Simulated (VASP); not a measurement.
Data:

```
TlCl
1.0
    5.50644     0.00000     0.00000
    0.00000     3.89364     0.00000
    0.00000     0.00000    26.22243
Tl Cl
4 4
Direct
  0.25000   0.00000   0.34251
  0.75000   0.00000   0.44750
  0.25000   0.00000   0.55250
  0.75000   0.00000   0.65749
  0.75000   0.50000   0.34251
  0.25000   0.50000   0.44750
  0.75000   0.50000   0.55250
  0.25000   0.50000   0.65749
```

The numbers are results of PBE GGA, VASP's PBE PAW potentials (set 64) (plane waves; VASP), not measurements. Settings: PREC = Normal, EDIFF = 1E-5, 400 eV cut-off, 4×5×1 Γ-centred mesh, Gaussian smearing of 0.050 eV, potentials Tl_d Cl.

Q: The ions are relaxed. Which structure does the run end with?

A: 
```
TlCl
1.0
    5.50644     0.00000     0.00000
    0.00000     3.89364     0.00000
    0.00000     0.00000    26.22243
Tl Cl
4 4
Direct
  0.25000   0.00000   0.34480
  0.75000   0.00000   0.44425
  0.25000   0.00000   0.55575
  0.75000   0.00000   0.65520
  0.75000   0.50000   0.34646
  0.25000   0.50000   0.44214
  0.75000   0.50000   0.55786
  0.25000   0.50000   0.65354
```

Q: How much energy does the relaxation gain?

A: The energy (σ→0) changes by -6.8 meV/atom, in 10 ionic steps.

The cell is a thin slab with vacuum, built from TlCl (CsCl type): (110) face.
